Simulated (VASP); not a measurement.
Here is the system:

```
CELL_PARAMETERS angstrom
      0.00000     2.65578     2.65578
      2.65578     0.00000     2.65578
      2.65578     2.65578     0.00000
ATOMIC_POSITIONS crystal
  K  0.00000 0.00000 0.00000
  F  0.50000 0.50000 0.50000
```

Method: PBEsol GGA, VASP's PBE PAW potentials (set 64) (plane waves; VASP 6.6.1). Settings: 600 eV cut-off, 8×8×8 Γ-centred mesh, Gaussian smearing of 0.050 eV, potentials K_sv F.

Each row applies one change to this cell, which was relaxed at other settings and keeps the small stress of the first row; at a fixed cut-off the stress holds a Pulay part, so it need not integrate to ΔE exactly. Stress is in GPa, positive when the cell is compressed; gaps are those on the k-mesh, and 0.00 means metallic.

| change | ΔE (meV/atom) | σxx | σyy | σzz | largest shear component, with its sign (GPa) | gap (eV) |
|---|---|---|---|---|---|---|
| none | 0.0 | -0.06 | -0.06 | -0.06 | 0.00 | 6.12 |
| biaxial strain of -0.5 % in the xz plane | 0.4 | 0.39 | 0.09 | 0.39 | 0.00 | 6.17 |
| isotropic strain of -1.5 % | … | … | … | … | … | … |
| uniaxial strain of +2.0 % along x | 1.1 | -1.29 | -0.34 | -0.34 | 0.00 | 6.01 |
| isotropic strain of +1.0 % | 1.1 | -0.99 | -0.99 | -0.99 | 0.00 | 5.97 |
| shear strain γ_yz = -0.5 % | 0.0 | -0.06 | -0.06 | -0.06 | 0.07 | 6.12 |
| shear strain γ_xy = +3.0 % | 0.7 | -0.06 | -0.06 | -0.07 | -0.40 | 6.10 |

Question: Fill in the missing entries.

Answer: 
- isotropic strain of -1.5 %, ΔE (meV/atom): 5.1
- isotropic strain of -1.5 %, σxx: 1.65
- isotropic strain of -1.5 %, σyy: 1.65
- isotropic strain of -1.5 %, σzz: 1.65
- isotropic strain of -1.5 %, largest shear component, with its sign (GPa): 0.00
- isotropic strain of -1.5 %, gap (eV): 6.36

Failed runs are left out, and for metals the shear rows, which the mesh's noise covers.

The compound is KF in the rock salt structure.
